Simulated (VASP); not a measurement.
Input for VASP

File POSCAR:
```
SrCl2
1.0
  0.0000000000   3.4997450000   3.4997450000
  3.4997450000   0.0000000000   3.4997450000
  3.4997450000   3.4997450000   0.0000000000
Sr Cl
1 2
Cartesian
  0.0514007548  -0.0516282382  -0.0047001575
  5.2092514412   5.2394507408   5.2338231508
  1.7388378040   1.8116674975   1.7703670067
```

**KPOINTS**
```
Automatic
0
Gamma
 6 6 6
0 0 0
```

INCAR:
```
SYSTEM = SrCl2
PREC = Accurate
ENCUT = 300
EDIFF = 1E-6
NELM = 100
ALGO = Normal
LREAL = .FALSE.
LASPH = .TRUE.
ISMEAR = 0
SIGMA = 0.01
GGA = PE
LMAXMIX = 4
LWAVE = .FALSE.
LCHARG = .FALSE.
ISIF = 2
```

POTCAR, in this order: Sr_sv Cl (PBE.64 set). Program: vasp_std.

Question: Write an equivalent input for the unnamed code.

Answer: One equivalent input (not run):
Unnamed-code input:
```yaml
crystal:
  lattice:
    - [0.0000000, 3.4997450, 3.4997450]
    - [3.4997450, 0.0000000, 3.4997450]
    - [3.4997450, 3.4997450, 0.0000000]
  atoms:
    - { symbol: Sr, position: [-0.0153910, 0.0140480, 0.0006390] }
    - { symbol: Cl, position: [0.7520580, 0.7434290, 0.7450370] }
    - { symbol: Cl, position: [0.2633330, 0.2425230, 0.2543240] }
kpoints:
  mp_grid: { grid: [6, 6, 6] }
hamiltonian:
  xc: pbe
  pseudopotentials: { kind: paw }
scf:
  occupations: { method: gaussian, width: 0.01 }
  max_iter: 100
output: { forces: true, stress: true, eigenvalues: true }
```
What does not carry over: each code has its own PAW files, so the cut-off isn't converted (ENCUT is set for VASP's; basis.ecutwfc is left out, and the unnamed code then takes the one that its files recommend); the unnamed code stops its SCF on the density residual and VASP on the energy change (EDIFF).

The structure comes from a computed database's SrCl2 entry; how it stands against other phases isn't given here. The cell was not relaxed at this level, atoms are displaced from their ideal sites.
